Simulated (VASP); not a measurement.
All values below come from PBE GGA, VASP's PBE PAW potentials (set 64) (plane waves; VASP).

A VASP calculation is set up with these files.

### POSCAR
```
BaO(110) slab
1
    3.9700348338     0.0000000000     0.0000000000
    0.0000000000     5.6144764856     0.0000000000
    0.0000000000     0.0000000000    27.1117546223
Ba O
6 6
Direct
  0.0000000000   0.0000000000   0.3177493110
  0.5000000000   0.5000000000   0.3867302050
  0.0000000000   0.0000000000   0.4640697269
  0.5000000000   0.5000000000   0.5359302731
  0.0000000000   0.0000000000   0.6132697950
  0.5000000000   0.5000000000   0.6822506890
  0.5000000000   0.0000000000   0.3770002601
  0.0000000000   0.5000000000   0.3285912490
  0.5000000000   0.0000000000   0.5271254995
  0.0000000000   0.5000000000   0.4728745005
  0.5000000000   0.0000000000   0.6714087510
  0.0000000000   0.5000000000   0.6229997399
```

### INCAR
```
# general
SYSTEM  = BaO(110) slab
PREC    = Normal
ENCUT   = 450
LREAL   = .FALSE.
LASPH   = .TRUE.

# electronic loop
EDIFF   = 1E-6
NELM    = 100
NELMIN  = 4
ALGO    = Normal
LMAXMIX = 4

# smearing
ISMEAR  = 0
SIGMA   = 0.05

# functional
GGA     = PE

# output
LWAVE   = .FALSE.
LCHARG  = .FALSE.
LORBIT  = 11
LVHAR   = .TRUE.

# other
LDIPOL  = .TRUE.
IDIPOL  = 3
DIPOL   = 0.5 0.5 0.5
```

**KPOINTS**
```
Regular mesh
0
gamma
5 4 1
0 0 0
```

POTCAR, in this order: Ba_sv O (PBE.64 set). Program: vasp_std. Read from the step before: WAVECAR.

What VASP printed:

OSZICAR:
```
       N       E                     dE             d eps       ncg     rms          rms(c)
DAV:   1    -0.690236589916E+02   -0.69024E+02   -0.31244E-05  1418   0.248E-02    0.591E-03
DAV:   2    -0.690236582828E+02    0.70878E-06   -0.10652E-05  1066   0.107E-02    0.305E-03
DAV:   3    -0.690236577987E+02    0.48407E-06   -0.10555E-06   794   0.567E-03    0.139E-03
DAV:   4    -0.690236575031E+02    0.29561E-06   -0.26310E-06   834   0.791E-03
   1 F= -.69023658E+02 E0= -.69023658E+02  d E =-.101508E-14
```

**OUTCAR**
```
------------------------ aborting loop because EDIFF is reached ----------------------------------------
  FORCE on cell =-STRESS in cart. coord.  units (eV):
  Direction    XX          YY          ZZ          XY          YZ          ZX
  --------------------------------------------------------------------------------------
  Total        3.0397805     -7.6210614     -0.7409162      0.0000000      0.0000000      0.0000000
  in kB        8.0591939    -20.2052783     -1.9643481      0.0000000      0.0000000      0.0000000
  external PRESSURE =      -4.7034775 kB  Pullay stress =       0.0000000 kB
  volume of cell :      604.31
      direct lattice vectors                 reciprocal lattice vectors
     3.970034834  0.000000000  0.000000000     0.251886959  0.000000000  0.000000000
     0.000000000  5.614476486  0.000000000     0.000000000  0.178110996  0.000000000
     0.000000000  0.000000000 27.111754622     0.000000000  0.000000000  0.036884370
 POSITION                                       TOTAL-FORCE (eV/Angst)
 -----------------------------------------------------------------------------------
      0.00000      0.00000      8.61474         0.000000      0.000000     -0.025979
      1.98502      2.80724     10.48493         0.000000      0.000000     -0.026275
      0.00000      0.00000     12.58174         0.000000      0.000000      0.008121
      1.98502      2.80724     14.53001         0.000000      0.000000     -0.008121
      0.00000      0.00000     16.62682         0.000000      0.000000      0.026275
      1.98502      2.80724     18.49701         0.000000      0.000000      0.025979
      1.98502      0.00000     10.22114         0.000000      0.000000     -0.007589
      0.00000      2.80724      8.90869         0.000000      0.000000      0.025652
      1.98502      0.00000     14.29130         0.000000      0.000000     -0.000472
      0.00000      2.80724     12.82046         0.000000      0.000000      0.000472
      1.98502      0.00000     18.20307         0.000000      0.000000     -0.025652
      0.00000      2.80724     16.89062         0.000000      0.000000      0.007589
 -----------------------------------------------------------------------------------
    total drift:                                0.000000      0.000000      0.000000
  FREE ENERGIE OF THE ION-ELECTRON SYSTEM (eV)
  ---------------------------------------------------
  free  energy   TOTEN  =       -69.0236575031 eV

  energy  without entropy=      -69.0236575031  energy(sigma->0) =      -69.02365750

 total charge

# of ion       s       p       d       tot
------------------------------------------
    1        2.016   5.578   0.386   7.980
    2        2.018   5.611   0.384   8.013
    3        2.015   5.611   0.345   7.971
    4        2.015   5.611   0.345   7.971
    5        2.018   5.611   0.384   8.013
    6        2.016   5.578   0.386   7.980
    7        1.571   3.376   0.000   4.947
    8        1.573   3.355   0.000   4.928
    9        1.570   3.368   0.000   4.938
   10        1.570   3.368   0.000   4.938
   11        1.573   3.355   0.000   4.928
   12        1.571   3.376   0.000   4.947
--------------------------------------------------
tot         21.526  53.795   2.230  77.551
```
(Selected blocks of OUTCAR.)

At this cut-off the stress carries a Pulay error, which pulls relaxed volumes low.

The cell is a thin slab with vacuum, built from BaO (rock salt): (110) face.
